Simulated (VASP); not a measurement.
# Ta3Rh (Pm-3m) in VASP: further runs, part 2 of 3

VASP 6.6.1.

**4. Single point, PBEsol**

INCAR

```
PREC = Accurate ; ENCUT = 500
EDIFF = 1E-6 ; ISMEAR = -1
SIGMA = 0.05 ; LREAL = False
LASPH = True ; NELM = 120
ALGO = Normal ; ISIF = 2
LWAVE = False ; LCHARG = True
GGA = PS ; LELF = True
LVHAR = True ; NBANDS = 32
GGA_COMPAT = False
```

KPOINTS

```
Automatic mesh
0
Gamma
  6 6 6
```

POSCAR

```
Ta3Rh
1.0
    4.0567229643      0.0000000000      0.0000000000
    0.0000000000      4.0567229643      0.0000000000
    0.0000000000      0.0000000000      4.0567229643
Rh Ta
1 3
Direct
    0.0000000000      0.0000000000      0.0000000000
    0.0000000000      0.5000000000      0.5000000000
    0.5000000000      0.0000000000      0.5000000000
    0.5000000000      0.5000000000      0.0000000000
```

Potentials or basis: VASP PAW PBE potentials, release 64 (Rh_pv, Ta_pv).

Command:

```bash
$ cat potpaw_PBE.64/Rh_pv/POTCAR potpaw_PBE.64/Ta_pv/POTCAR > POTCAR
$ mpirun -np 1 vasp_std > vasp.out
```

OUTCAR:

```text
PREC = Accurate
   ENCUT = 500
   EDIFF = 1E-6
   ISMEAR = -1
   LREAL = False
   LASPH = True
   NELM = 120
   ISIF = 2
   GGA = PS

 ion  position               nearest neighbor table
   1  0.000  0.000  0.000-   2 2.87   3 2.87   4 2.87   2 2.87   3 2.87   2 2.87   4 2.87   2 2.87
                             3 2.87   4 2.87   3 2.87   4 2.87
   2  0.000  0.500  0.500-   1 2.87   3 2.87   4 2.87   1 2.87   4 2.87   1 2.87   3 2.87   1 2.87
                             3 2.87   4 2.87   4 2.87   3 2.87
   3  0.500  0.000  0.500-   1 2.87   2 2.87   4 2.87   1 2.87   4 2.87   2 2.87   4 2.87   4 2.87
                             1 2.87   2 2.87   1 2.87   2 2.87
   4  0.500  0.500  0.000-   1 2.87   2 2.87   3 2.87   2 2.87   3 2.87   1 2.87   3 2.87   3 2.87
                             1 2.87   2 2.87   2 2.87   1 2.87

  LATTYP: Found a simple cubic cell.
 ALAT       =     4.0567229643

  Lattice vectors:

 A1 = (   4.0567229643,   0.0000000000,   0.0000000000)
 A2 = (   0.0000000000,   4.0567229643,   0.0000000000)
 A3 = (   0.0000000000,   0.0000000000,   4.0567229643)

Analysis of symmetry for initial positions (statically):
=====================================================================
 Subroutine PRICEL returns:
 Original cell was already a primitive cell.

 Routine SETGRP: Setting up the symmetry group for a
 simple cubic supercell.

 Subroutine GETGRP returns: Found 48 space group operations
 (whereof 48 operations were pure point group operations)
 out of a pool of 48 trial point group operations.

The static configuration has the point symmetry O_h .

Analysis of symmetry for dynamics (positions and initial velocities):
=====================================================================
 Subroutine PRICEL returns:
 Original cell was already a primitive cell.

 Routine SETGRP: Setting up the symmetry group for a
 simple cubic supercell.

 Subroutine GETGRP returns: Found 48 space group operations
 (whereof 48 operations were pure point group operations)
 out of a pool of 48 trial point group operations.

The dynamic configuration has the point symmetry O_h .

 Subroutine INISYM returns: Found 48 space group operations
 (whereof 48 operations are pure point group operations),
 and found     1 'primitive' translations

----------------------------------------------------------------------------------------

                                     Primitive cell

  volume of cell :      66.7615

  direct lattice vectors                    reciprocal lattice vectors
     4.056722964  0.000000000  0.000000000     0.246504385  0.000000000  0.000000000
     0.000000000  4.056722964  0.000000000     0.000000000  0.246504385  0.000000000
     0.000000000  0.000000000  4.056722964     0.000000000  0.000000000  0.246504385

  length of vectors
     4.056722964  4.056722964  4.056722964     0.246504385  0.246504385  0.246504385

  position of ions in fractional coordinates (direct lattice)
     0.000000000  0.000000000  0.000000000
     0.000000000  0.500000000  0.500000000
     0.500000000  0.000000000  0.500000000
     0.500000000  0.500000000  0.000000000

  ion indices of the primitive-cell ions
   primitive index   ion index
                 1           1
                 2           2
                 3           3
[... 25 lines left out ...]

 Found     20 irreducible k-points:

 Following reciprocal coordinates:
            Coordinates               Weight
  0.000000  0.000000  0.000000      1.000000
  0.166667  0.000000  0.000000      6.000000
  0.333333  0.000000  0.000000      6.000000
  0.500000  0.000000  0.000000      3.000000
  0.166667  0.166667  0.000000     12.000000
  0.333333  0.166667  0.000000     24.000000
[... 12 lines left out ...]
  0.500000  0.500000  0.333333      6.000000
  0.500000  0.500000  0.500000      1.000000
   k-points           NKPTS =     20   k-points in BZ     NKDIM =     20   number of bands    NBANDS=     32
   number of dos      NEDOS =    301   number of ions     NIONS =      4
   total plane-waves  NPLWV =  27000
   dimension x,y,z NGX =    30 NGY =   30 NGZ =   30
   dimension x,y,z NGXF=    60 NGYF=   60 NGZF=   60
   ions per type =               1   3
   NGX,Y,Z   is equivalent  to a cutoff of  12.29, 12.29, 12.29 a.u.
   NGXF,Y,Z  is equivalent  to a cutoff of  24.59, 24.59, 24.59 a.u.
 SYSTEM =  unknown system
   PREC   = accura    normal or accurate (medium, high low for compatibility)
   ISTART =      0    job   : 0-new  1-cont  2-samecut
   ICHARG =      2    charge: 1-file 2-atom 10-const
   ISPIN  =      1    spin polarized calculation?
   LNONCOLLINEAR =      F non collinear calculations
   LSORBIT =      F    spin-orbit coupling
   LASPH  =      T    aspherical Exc in radial PAW
   ENCUT  =  500.0 eV  36.75 Ry    6.06 a.u.   7.40  7.40  7.40*2*pi/ulx,y,z
   NELM   =    120;   NELMIN=  2; NELMDL= -5     # of ELM steps
   EDIFF  = 0.1E-05   stopping-criterion for ELM
   LREAL  =      F    real-space projection
   EDIFFG = 0.1E-04   stopping-criterion for IOM
   NSW    =      0    number of steps for IOM
   IBRION =     -1    ionic relax: 0-MD 1-quasi-New 2-CG
   NFREE  =      0    steps in history (QN), initial steepest desc. (CG)
   ISIF   =      2    stress and relaxation
   ISYM   =      2    0-nonsym 1-usesym 2-fastsym
   POTIM  = 0.5000    time-step for ionic-motion
   TEBEG  =    0.0;   TEEND  =   0.0 temperature during run
   PSTRESS=    0.0 pullay stress
   NELECT =      48.0000    total number of electrons
   NUPDOWN=      -1.0000    fix difference up-down
   EMIN   =  10.00;   EMAX   =-10.00  energy-range for DOS
   EFERMI =   0.00;   METHOD = LEGACY
   ISMEAR =    -1;   SIGMA  =   0.05  broadening in eV -4-tet -1-fermi 0-gaus
   EFERMI_NEDOS =   21; number of points for ismear=-14 and -15
   IALGO  =     38    algorithm
   IMIX   =      4    mixing-type and parameters
     AMIX     =   0.40;   BMIX     =  1.00
     AMIX_MAG =   1.60;   BMIX_MAG =  1.00
  volume/ion in A,a.u.               =      16.69       112.63
  Fermi-wavevector in a.u.,A,eV,Ry     =   1.466605  2.771482 29.265191  2.150931
  Thomas-Fermi vector in A             =   2.582323
   LORBIT       =      0    0 simple, 1 ext, 2 COOP (PROOUT), +10 PAW based schemes
   GGA     = PS    functional components
   LHFCALC =     F    Hartree Fock is set to
   AEXX    =    0.0000 exact exchange contribution
   IVDW    =     0    specifies the selected vdW correction
   LEPSILON=     F    determine dielectric tensor
   LRPA    =     F    only Hartree local field effects (RPA)
 non-spin polarized calculation
  energy-cutoff  :      500.00
  volume of cell :       66.76
 maximum number of plane-waves:      1743
 NGX is ok and might be reduce to    30
   NGX = 15   NGY = 15   NGZ = 15

 number of electron      48.0000019 magnetization

 Free energy of the ion-electron system (eV)
  ---------------------------------------------------
  ext. energy  EPLUGINS =         0.00000000
  ---------------------------------------------------
  free energy    TOTEN  =       -46.02052032 eV

  energy without entropy =      -45.98208869  energy(sigma->0) =      -46.00130450

 E-fermi :   7.0198     XC(G=0): -13.1114

 val. band max:        6.9709500514   @ k =   0.5000   0.3333   0.3333
 cond. band min:       7.0390034402   @ k =   0.5000   0.3333   0.3333
 fundamental gap:      0.0680533887
 Fermi energy:         7.0197939551

 k-point     1 :       0.0000    0.0000    0.0000
  band No.  band energies     occupation
      1     -39.2502      2.00000
      2     -39.2502      2.00000
      3     -39.2502      2.00000
      4     -27.4428      2.00000
      5     -27.4428      2.00000
      6     -27.4428      2.00000
[... 689 lines left out ...]
     31      10.7843      0.00000
     32      11.7189      0.00000

------------------------ aborting loop because EDIFF is reached ----------------------------------------

  FORCE on cell =-STRESS in cart. coord.  units (eV):
  Direction    XX          YY          ZZ          XY          YZ          ZX
  --------------------------------------------------------------------------------------
  -------------------------------------------------------------------------------------
  Total        0.0763775      0.0763775      0.0763775      0.0000000     -0.0000000      0.0000000
  in kB        1.8329475      1.8329475      1.8329475      0.0000000     -0.0000000      0.0000000
  external PRESSURE =       1.8329475 kB  Pullay stress =       0.0000000 kB

 VOLUME and BASIS-vectors are now :
 -----------------------------------------------------------------------------
  energy-cutoff  :      500.00
  volume of cell :       66.76
      direct lattice vectors                 reciprocal lattice vectors
     4.056722964  0.000000000  0.000000000     0.246504385  0.000000000  0.000000000
     0.000000000  4.056722964  0.000000000     0.000000000  0.246504385  0.000000000
     0.000000000  0.000000000  4.056722964     0.000000000  0.000000000  0.246504385

 POSITION                                       TOTAL-FORCE (eV/Angst)
 -----------------------------------------------------------------------------------
      0.00000      0.00000      0.00000         0.000000      0.000000      0.000000
      0.00000      2.02836      2.02836         0.000000      0.000000      0.000000
      2.02836      0.00000      2.02836         0.000000      0.000000      0.000000
      2.02836      2.02836      0.00000         0.000000      0.000000      0.000000
 -----------------------------------------------------------------------------------
    total drift:                                0.000000      0.000000     -0.000000

  FREE ENERGIE OF THE ION-ELECTRON SYSTEM (eV)
  ---------------------------------------------------
  free  energy   TOTEN  =       -46.0205203161 eV

  energy  without entropy=      -45.9820886862  energy(sigma->0) =      -46.00130450
```

OSZICAR:

```text
N       E                     dE             d eps       ncg     rms          rms(c)
DAV:   1     0.483661940443E+03    0.48366E+03   -0.26394E+04  1296   0.155E+03
DAV:   2    -0.299082168637E+02   -0.51357E+03   -0.49706E+03  1424   0.474E+02
DAV:   3    -0.479759820764E+02   -0.18068E+02   -0.17273E+02  1576   0.859E+01
DAV:   4    -0.483017101916E+02   -0.32573E+00   -0.32401E+00  1440   0.113E+01
DAV:   5    -0.483085331509E+02   -0.68230E-02   -0.68178E-02  1624   0.141E+00    0.263E+01
DAV:   6    -0.467960002831E+02    0.15125E+01   -0.50188E+00  1312   0.173E+01    0.123E+01
DAV:   7    -0.468496702756E+02   -0.53670E-01   -0.45858E+00  1536   0.166E+01    0.968E+00
DAV:   8    -0.460277651956E+02    0.82191E+00   -0.24481E+00  1432   0.112E+01    0.114E+00
DAV:   9    -0.460210575170E+02    0.67077E-02   -0.90008E-02  1432   0.195E+00    0.403E-01
DAV:  10    -0.460206381324E+02    0.41938E-03   -0.33617E-03  1592   0.393E-01    0.140E-01
DAV:  11    -0.460205425859E+02    0.95546E-04   -0.71710E-04  1480   0.205E-01    0.431E-02
DAV:  12    -0.460205204035E+02    0.22182E-04   -0.69995E-05  1536   0.666E-02    0.116E-02
DAV:  13    -0.460205203161E+02    0.87361E-07   -0.34286E-06  1360   0.104E-02
   1 F= -.46020520E+02 E0= -.46001305E+02  d E =-.384316E-01
```

It took 72 s on 1 thread of Intel Xeon 8259CL, shared host; peak memory 0.19 GiB.

Results:

```yaml
Free_energy: -46.0205 eV
Pressure: 0.2 GPa
Band_gap_on_the_k_mesh: zero (band 24 reaches 8.18 eV, above the bottom of band 25 at 5.90 eV)
```

Caveat: the PAW data sets were made with another functional, which shifts forces and pressure a little; spin-orbit coupling is left out, which moves the levels of the heavy elements.

**5. Single point, PBEsol**

INCAR

```
SYSTEM = Ta3Rh
PREC = Accurate
ENCUT = 500
EDIFF = 1E-6
ISMEAR = -1
SIGMA = 0.05
LREAL = .False.
LASPH = .True.
NELM = 120
ALGO = Normal
ISIF = 2
LWAVE = .False.
LCHARG = .False.
GGA = PS
NBANDS = 32
GGA_COMPAT = .False.
```

KPOINTS

```
Automatic mesh
0
Gamma
  6 6 6
  0 0 0
```

POSCAR is that of step 4.

Command:

```bash
$ cat potpaw_PBE.64/Rh_pv/POTCAR potpaw_PBE.64/Ta_pv/POTCAR > POTCAR
$ mpirun -np 1 vasp_std > vasp.out
```

It took 67 s on 1 thread of Intel Xeon 8259CL, shared host; peak memory 0.19 GiB.

It converged, with:

| Quantity | Value |
| --- | --- |
| Free energy | -46.0205 eV |
| Pressure | 0.2 GPa |
| Band gap on the k mesh | zero (band 24 reaches 8.18 eV, above the bottom of band 25 at 5.90 eV) |

Levels at points of the mesh, in eV from the Fermi level:
| k point | band 21 | band 22 | band 23 | band 24 | band 25 | band 26 | band 27 | band 28 |
| --- | --- | --- | --- | --- | --- | --- | --- | --- |
| (0.00, 0.00, 0.00) | -0.83 | -0.83 | 1.08 | 1.08 | 3.29 | 3.29 | 3.29 | 4.28 |
| (0.50, 0.00, 0.00) | -1.67 | -1.41 | -1.41 | 0.81 | 1.00 | 1.00 | 1.51 | 1.95 |
| (0.50, 0.50, 0.00) | -1.75 | -1.61 | -1.26 | -1.12 | -1.12 | 1.44 | 1.44 | 1.90 |
| (0.50, 0.50, 0.50) | -1.21 | 0.17 | 0.17 | 0.17 | 0.84 | 0.84 | 0.84 | 1.26 |

Caveat: the PAW data sets were made with another functional, which shifts forces and pressure a little; spin-orbit coupling is left out, which moves the levels of the heavy elements.

**6. Single point, PBEsol**

This run uses another cell than the first one, of 17.02 Å³/atom, 1.018 times its volume.

INCAR is that of step 5.

KPOINTS

```
regular mesh
0
Gamma
  6 6 6
  0 0 0
```

POSCAR

```
Ta3Rh
1.0
    4.0835894622      0.0000000000      0.0000000000
    0.0000000000      4.0835894622      0.0000000000
    0.0000000000      0.0000000000      4.0835894622
Rh Ta
1 3
Direct
    0.0000000000      0.0000000000      0.0000000000
    0.0000000000      0.5000000000      0.5000000000
    0.5000000000      0.0000000000      0.5000000000
    0.5000000000      0.5000000000      0.0000000000
```

Potentials or basis: VASP PAW PBE potentials, release 64 (Rh_pv, Ta_pv).

Command:

```bash
$ cat potpaw_PBE.64/Rh_pv/POTCAR potpaw_PBE.64/Ta_pv/POTCAR > POTCAR
$ mpirun -np 1 vasp_std > vasp.out
```

Wall time 69 s (1 thread of Intel Xeon 8259CL, shared host); peak memory 0.19 GiB.

The run converged. Its results:

| Quantity | Value |
| --- | --- |
| Free energy | -46.0046 eV |
| Pressure | -4.1 GPa |
| Band gap on the k mesh | zero (band 24 reaches 7.95 eV, above the bottom of band 25 at 5.74 eV) |

Levels at points of the mesh, in eV from the Fermi level:
```csv
k point,band 22,band 23,band 24,band 25,band 26,band 27
"(0.00, 0.00, 0.00)",-0.79,1.05,1.05,3.19,3.19,3.19
"(0.50, 0.00, 0.00)",-1.37,-1.37,0.80,0.98,0.98,1.50
"(0.50, 0.50, 0.00)",-1.55,-1.23,-1.07,-1.07,1.41,1.41
"(0.50, 0.50, 0.50)",0.18,0.18,0.18,0.79,0.79,0.79
```

Caveat: the PAW data sets were made with another functional, which shifts forces and pressure a little; spin-orbit coupling is left out, which moves the levels of the heavy elements.

(Continued in part 3 of 3.)
